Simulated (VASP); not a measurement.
# YPt3 (P1) in VASP: a series of runs

Runs on YPt3. Level: PBE. Tasks: single point.

All numbers are computed with VASP 6.6.1; they aren't measurements. Logs are shortened: lines on timing, memory, paths and dates and some standing lists are left out, and cuts for length are marked.

### 1 The structure

The typed cell holds 4 atoms: a = 4.060 Å, b = 3.995 Å, c = 4.047 Å, α = 89.52°, β = 90.00°, γ = 89.87°.

The cell was built by a generator and needn't be a form met in nature.

### 2 Single point, PBE

Input file INCAR:

```
ALGO = Normal ; EDIFF = 1E-7
ENCUT = 520 ; GGA = PE
ISIF = 2 ; ISMEAR = 1
LASPH = T ; LCHARG = T
LELF = T ; LREAL = F
LVHAR = T ; LWAVE = F
NBANDS = 28 ; NELM = 100
PREC = Accurate ; SIGMA = 0.15
```

Input file KPOINTS:

```
k-points
0
Gamma
  4 4 4
```

Input file POSCAR:

```
YPt3
1.0
    4.0596410000      0.0045270000      0.0000110000
    0.0045270000      3.9948020000      0.0166700000
    0.0000110000      0.0166700000      4.0472760000
Y Pt
1 3
Direct
    0.0104271421      0.0091123351      0.0268039498
    0.0246145686      0.4939959023      0.4880474713
    0.4843009087      0.0521616560      0.4580733160
    0.4746594228      0.5289120192      0.9783098102
```

Potentials or basis: VASP PAW PBE potentials, release 64 (Y_sv, Pt).

Run with:

```
$ cat potpaw_PBE.64/Y_sv/POTCAR potpaw_PBE.64/Pt/POTCAR > POTCAR
$ mpirun -np 1 vasp_std > vasp.out
```

OUTCAR:

```text
EDIFF = 1E-7
   ENCUT = 520
   GGA = PE
   ISIF = 2
   ISMEAR = 1
   LASPH = T
   LREAL = F
   NELM = 100
   PREC = Accurate

 ion  position               nearest neighbor table
   1  0.010  0.009  0.027-   3 2.60   4 2.69   2 2.70   3 2.76   2 2.77   4 2.81   2 2.91   4 2.91
                             3 3.00   4 3.01   2 3.01   3 3.14
   2  0.025  0.494  0.488-   3 2.57   4 2.70   1 2.70   4 2.76   1 2.77   3 2.82   1 2.91   3 2.91
                             4 2.99   1 3.01   4 3.04   3 3.13
   3  0.484  0.052  0.458-   2 2.57   1 2.60   4 2.71   1 2.76   2 2.82   4 2.85   4 2.87   2 2.91
                             4 2.95   1 3.00   2 3.13   1 3.14
   4  0.475  0.529  0.978-   1 2.69   2 2.70   3 2.71   2 2.76   1 2.81   3 2.85   3 2.87   1 2.91
                             3 2.95   2 2.99   1 3.01   2 3.04

  LATTYP: Found a triclinic cell.
 ALAT       =     3.9948393462
 B/A-ratio  =     1.0131346919
 C/A-ratio  =     1.0162219735
 COS(alpha) =     0.0000100204
 COS(beta)  =     0.0022483347
 COS(gamma) =     0.0082915976

  Lattice vectors:

 A1 = (   0.0045270000,   3.9948020000,   0.0166700000)
 A2 = (   0.0000110000,   0.0166700000,   4.0472760000)
 A3 = (   4.0596410000,   0.0045270000,   0.0000110000)

Analysis of symmetry for initial positions (statically):
=====================================================================
 Subroutine PRICEL returns:
 Original cell was already a primitive cell.

 Routine SETGRP: Setting up the symmetry group for a
 triclinic supercell.

 Subroutine GETGRP returns: Found  1 space group operations
 (whereof  1 operations were pure point group operations)
 out of a pool of  2 trial point group operations.

The static configuration has the point symmetry C_1 .

Analysis of symmetry for dynamics (positions and initial velocities):
=====================================================================
 Subroutine PRICEL returns:
 Original cell was already a primitive cell.

 Routine SETGRP: Setting up the symmetry group for a
 triclinic supercell.

 Subroutine GETGRP returns: Found  1 space group operations
 (whereof  1 operations were pure point group operations)
 out of a pool of  2 trial point group operations.

The dynamic configuration has the point symmetry C_1 .

 Subroutine INISYM returns: Found  1 space group operations
 (whereof  1 operations are pure point group operations),
 and found     1 'primitive' translations

----------------------------------------------------------------------------------------

                                     Primitive cell

  volume of cell :      65.6353

  direct lattice vectors                    reciprocal lattice vectors
     4.059641000  0.004527000  0.000011000     0.246327511 -0.000279146  0.000000480
     0.004527000  3.994802000  0.016670000    -0.000279146  0.250329917 -0.001031063
     0.000011000  0.016670000  4.047276000     0.000000480 -0.001031063  0.247084011

  length of vectors
     4.059643524  3.994839346  4.047310330     0.246327669  0.250332196  0.247086162

  position of ions in fractional coordinates (direct lattice)
     0.010427142  0.009112335  0.026803950
     0.024614569  0.493995902  0.488047471
     0.484300909  0.052161656  0.458073316
     0.474659423  0.528912019  0.978309810

  ion indices of the primitive-cell ions
   primitive index   ion index
                 1           1
                 2           2
                 3           3
                 4           4

----------------------------------------------------------------------------------------

 KPOINTS: k-points

Automatic generation of k-mesh.
 Grid dimensions read from file:
 generate k-points for:    4    4    4

 Generating k-lattice:

  Cartesian coordinates                     Fractional coordinates (reciprocal lattice)
     0.061581878 -0.000069786  0.000000120     0.250000000 -0.000000000  0.000000000
    -0.000069786  0.062582479 -0.000257766     0.000000000  0.250000000  0.000000000
     0.000000120 -0.000257766  0.061771003     0.000000000  0.000000000  0.250000000

  Length of vectors
     0.061581917  0.062583049  0.061771541

  Shift w.r.t. Gamma in fractional coordinates (k-lattice)
     0.000000000  0.000000000  0.000000000

 Subroutine IBZKPT returns following result:
 ===========================================

 Found     36 irreducible k-points:

 Following reciprocal coordinates:
            Coordinates               Weight
  0.000000  0.000000  0.000000      1.000000
  0.250000 -0.000000  0.000000      2.000000
  0.500000 -0.000000  0.000000      1.000000
 -0.000000  0.250000  0.000000      2.000000
  0.250000  0.250000 -0.000000      2.000000
  0.500000  0.250000  0.000000      2.000000
[... 16 lines left out ...]
 -0.000000 -0.250000  0.250000      2.000000
  0.250000 -0.250000  0.250000      2.000000
 [... further k-points ...]
   k-points           NKPTS =     36   k-points in BZ     NKDIM =     36   number of bands    NBANDS=     28
   number of dos      NEDOS =    301   number of ions     NIONS =      4
   total plane-waves  NPLWV =  27000
   dimension x,y,z NGX =    30 NGY =   30 NGZ =   30
   dimension x,y,z NGXF=    60 NGYF=   60 NGZF=   60
   ions per type =               1   3
   NGX,Y,Z   is equivalent  to a cutoff of  12.29, 12.48, 12.32 a.u.
   NGXF,Y,Z  is equivalent  to a cutoff of  24.57, 24.97, 24.65 a.u.
 SYSTEM =  unknown system
   PREC   = accura    normal or accurate (medium, high low for compatibility)
   ISTART =      0    job   : 0-new  1-cont  2-samecut
   ICHARG =      2    charge: 1-file 2-atom 10-const
   ISPIN  =      1    spin polarized calculation?
   LNONCOLLINEAR =      F non collinear calculations
   LSORBIT =      F    spin-orbit coupling
   LASPH  =      T    aspherical Exc in radial PAW
   ENCUT  =  520.0 eV  38.22 Ry    6.18 a.u.   7.55  7.43  7.53*2*pi/ulx,y,z
   NELM   =    100;   NELMIN=  2; NELMDL= -5     # of ELM steps
   EDIFF  = 0.1E-06   stopping-criterion for ELM
   LREAL  =      F    real-space projection
   EDIFFG = 0.1E-05   stopping-criterion for IOM
   NSW    =      0    number of steps for IOM
   IBRION =     -1    ionic relax: 0-MD 1-quasi-New 2-CG
   NFREE  =      0    steps in history (QN), initial steepest desc. (CG)
   ISIF   =      2    stress and relaxation
   ISYM   =      2    0-nonsym 1-usesym 2-fastsym
   POTIM  = 0.5000    time-step for ionic-motion
   TEBEG  =    0.0;   TEEND  =   0.0 temperature during run
   PSTRESS=    0.0 pullay stress
   NELECT =      41.0000    total number of electrons
   NUPDOWN=      -1.0000    fix difference up-down
   EMIN   =  10.00;   EMAX   =-10.00  energy-range for DOS
   EFERMI =   0.00;   METHOD = LEGACY
   ISMEAR =     1;   SIGMA  =   0.15  broadening in eV -4-tet -1-fermi 0-gaus
   EFERMI_NEDOS =   21; number of points for ismear=-14 and -15
   IALGO  =     38    algorithm
   IMIX   =      4    mixing-type and parameters
     AMIX     =   0.40;   BMIX     =  1.00
     AMIX_MAG =   1.60;   BMIX_MAG =  1.00
  volume/ion in A,a.u.               =      16.41       110.73
  Fermi-wavevector in a.u.,A,eV,Ry     =   1.399448  2.644574 26.646408  1.958456
  Thomas-Fermi vector in A             =   2.522507
   LORBIT       =      0    0 simple, 1 ext, 2 COOP (PROOUT), +10 PAW based schemes
   GGA     = PE    functional components
   LHFCALC =     F    Hartree Fock is set to
   AEXX    =    0.0000 exact exchange contribution
   IVDW    =     0    specifies the selected vdW correction
   LEPSILON=     F    determine dielectric tensor
   LRPA    =     F    only Hartree local field effects (RPA)
 non-spin polarized calculation
 Methfessel and Paxton  Order N= 1 SIGMA  =   0.15
  energy-cutoff  :      520.00
  volume of cell :       65.64
 maximum number of plane-waves:      1784
   NGX = 15   NGY = 15   NGZ = 15

 number of electron      41.0000003 magnetization

 Free energy of the ion-electron system (eV)
  ---------------------------------------------------
  ext. energy  EPLUGINS =         0.00000000
  ---------------------------------------------------
  free energy    TOTEN  =       -27.63314314 eV

  energy without entropy =      -27.62792580  energy(sigma->0) =      -27.63140402

 E-fermi :   9.2061     XC(G=0): -12.8195

 val. band max:        9.2045550224   @ k =  -0.0000  -0.2500   0.2500
 cond. band min:       9.2217342239   @ k =  -0.2500  -0.2500   0.2500
 fundamental gap:      0.0171792014
 Fermi energy:         9.2061458640

 k-point     1 :       0.0000    0.0000    0.0000
  band No.  band energies     occupation
      1     -32.0747      2.00000
      2     -12.2661      2.00000
      3     -12.2282      2.00000
      4     -12.2081      2.00000
      5       0.5578      2.00000
      6       3.1136      2.00000
[... 20 lines left out ...]
     27      15.8167      0.00000
     28      15.9285      0.00000

 k-point     2 :       0.2500   -0.0000    0.0000
  band No.  band energies     occupation
      1     -32.0694      2.00000
      2     -12.3534      2.00000
      3     -12.2462      2.00000
      4     -12.2244      2.00000
      5       1.3537      2.00000
      6       3.4114      2.00000
[... 20 lines left out ...]
     27      15.8519      0.00000
     28      16.5593      0.00000

 k-point     3 :       0.5000   -0.0000    0.0000
  band No.  band energies     occupation
      1     -32.0642      2.00000
      2     -12.4478      2.00000
      3     -12.2576      2.00000
      4     -12.2371      2.00000
      5       2.7042      2.00000
      6       3.7181      2.00000
[... 20 lines left out ...]
     27      15.8122      0.00000
     28      18.0338      0.00000

 k-point     4 :      -0.0000    0.2500    0.0000
  band No.  band energies     occupation
      1     -32.0686      2.00000
      2     -12.3347      2.00000
      3     -12.2787      2.00000
      4     -12.2301      2.00000
      5       1.3857      2.00000
      6       3.4973      2.00000
[... 20 lines left out ...]
     27      16.1139      0.00000
     28      16.7164      0.00000

 k-point     5 :       0.2500    0.2500   -0.0000
  band No.  band energies     occupation
      1     -32.0648      2.00000
      2     -12.3554      2.00000
      3     -12.3139      2.00000
      4     -12.2500      2.00000
      5       2.0392      2.00000
      6       3.6621      2.00000
[... 20 lines left out ...]
     27      15.6610      0.00000
     28      16.8412      0.00000

 k-point     6 :       0.5000    0.2500    0.0000
  band No.  band energies     occupation
      1     -32.0608      2.00000
      2     -12.4188      2.00000
      3     -12.3184      2.00000
      4     -12.2590      2.00000
      5       3.2443      2.00000
      6       4.0789      2.00000
[... 463 lines left out ...]
      5       3.1930      2.00000
      6       3.2610      2.00000
[... 20 lines left out ...]
     27      14.6476      0.00000
     28      16.1110      0.00000

 k-point    22 :      -0.2500    0.5000    0.2500
  band No.  band energies     occupation
      1     -32.0588      2.00000
      2     -12.3861      2.00000
      3     -12.3225      2.00000
      4     -12.3034      2.00000
      5       3.1086      2.00000
      6       3.5876      2.00000
[... 20 lines left out ...]
     27      15.5697      0.00000
     28      16.9293      0.00000

 k-point    23 :      -0.0000   -0.2500    0.2500
  band No.  band energies     occupation
      1     -32.0646      2.00000
      2     -12.3475      2.00000
      3     -12.3171      2.00000
      4     -12.2632      2.00000
      5       2.0602      2.00000
      6       3.7482      2.00000
[... 20 lines left out ...]
     27      15.9252      0.00000
     28      17.0175      0.00000

 k-point    24 :       0.2500   -0.2500    0.2500
  band No.  band energies     occupation
      1     -32.0618      2.00000
      2     -12.3802      2.00000
      3     -12.3076      2.00000
      4     -12.2821      2.00000
      5       2.4779      2.00000
      6       3.8045      2.00000
[... 20 lines left out ...]
     27      16.1518      0.00000
     28      16.5023      0.00000

 [... further k-points ...]
[... 5 lines left out ...]
  --------------------------------------------------------------------------------------
  -------------------------------------------------------------------------------------
  Total        9.0455631      8.4859759      7.9104702     -1.6209557      0.0719663      0.8500337
  in kB      220.8047906    207.1451083    193.0968472    -39.5679942      1.7567172     20.7495671
  external PRESSURE =     207.0155821 kB  Pullay stress =       0.0000000 kB

 VOLUME and BASIS-vectors are now :
 -----------------------------------------------------------------------------
  energy-cutoff  :      520.00
  volume of cell :       65.64
      direct lattice vectors                 reciprocal lattice vectors
     4.059641000  0.004527000  0.000011000     0.246327511 -0.000279146  0.000000480
     0.004527000  3.994802000  0.016670000    -0.000279146  0.250329917 -0.001031063
     0.000011000  0.016670000  4.047276000     0.000000480 -0.001031063  0.247084011

 POSITION                                       TOTAL-FORCE (eV/Angst)
 -----------------------------------------------------------------------------------
      0.04237      0.03690      0.10864        -1.733948      0.025999     -2.587196
      0.10217      1.98166      1.98350        -2.286022      1.930978      0.736059
      1.96633      0.21820      1.85482         2.020972     -1.971454      2.266998
      1.92935      2.13136      3.96831         1.998999      0.014477     -0.415861
 -----------------------------------------------------------------------------------
    total drift:                                0.000127      0.000008     -0.000027

  FREE ENERGIE OF THE ION-ELECTRON SYSTEM (eV)
  ---------------------------------------------------
  free  energy   TOTEN  =       -27.6331431371 eV

  energy  without entropy=      -27.6279257994  energy(sigma->0) =      -27.63140402
```

It took 67 s on 1 thread of Intel Xeon Platinum 8259CL at 2.50GHz (Skylake/Cascade Lake), shared host; peak memory 0.22 GiB.

What came out:

| Property | Result |
| --- | --- |
| Free energy | -27.6331 eV |
| Pressure | 20.7 GPa |
| Largest force | 3.621 eV/Å |
| Band gap on the k mesh | none (metal or under the smearing width) |

Forces on the atoms (eV/Å):
```
Y   -1.734  0.026 -2.587
Pt  -2.286  1.931  0.736
Pt   2.021 -1.971  2.267
Pt   1.999  0.014 -0.416
```

Stress tensor (GPa, compression positive):
```
22.08 -3.96  2.07
-3.96 20.71  0.18
 2.07  0.18 19.31
```

Levels at points of the mesh, in eV from the Fermi level:
```
           k point  band 18  band 19  band 20  band 21  band 22  band 23  band 24  band 25
(0.00, 0.00, 0.00)     0.14     0.23     0.37     2.47     2.89     3.14     4.22     4.51
(0.50, 0.00, 0.00)    -1.74    -1.47    -0.91     0.34     2.41     2.63     3.56     4.46
(0.00, 0.50, 0.00)    -1.98    -1.54    -0.95     0.15     2.19     2.38     3.28     4.58
(0.50, 0.50, 0.00)    -2.09    -1.85    -1.56    -0.98     1.81     1.90     3.30     3.53
(0.00, 0.00, 0.50)    -1.83    -1.65    -0.97     0.12     2.23     2.63     3.44     4.66
(0.50, 0.00, 0.50)    -2.18    -1.94    -1.37    -0.99     1.71     1.80     3.31     3.36
(0.00, 0.50, 0.50)    -1.96    -1.86    -1.19    -0.93     1.84     1.97     3.38     3.55
(0.50, 0.50, 0.50)    -0.29    -0.17     0.06     1.26     1.43     1.48     2.69     2.77
```

Caveat: the k mesh is coarse (spacing up to 0.39 Å⁻¹), so the values aren't converged; so large a pressure means that the cell lies far from this level's equilibrium, or that cutoff or potentials fall short; forces of over 1 eV/Å show positions far from the minimum, so gaps and moduli don't describe the material at rest.

[end of part 1 of 2]
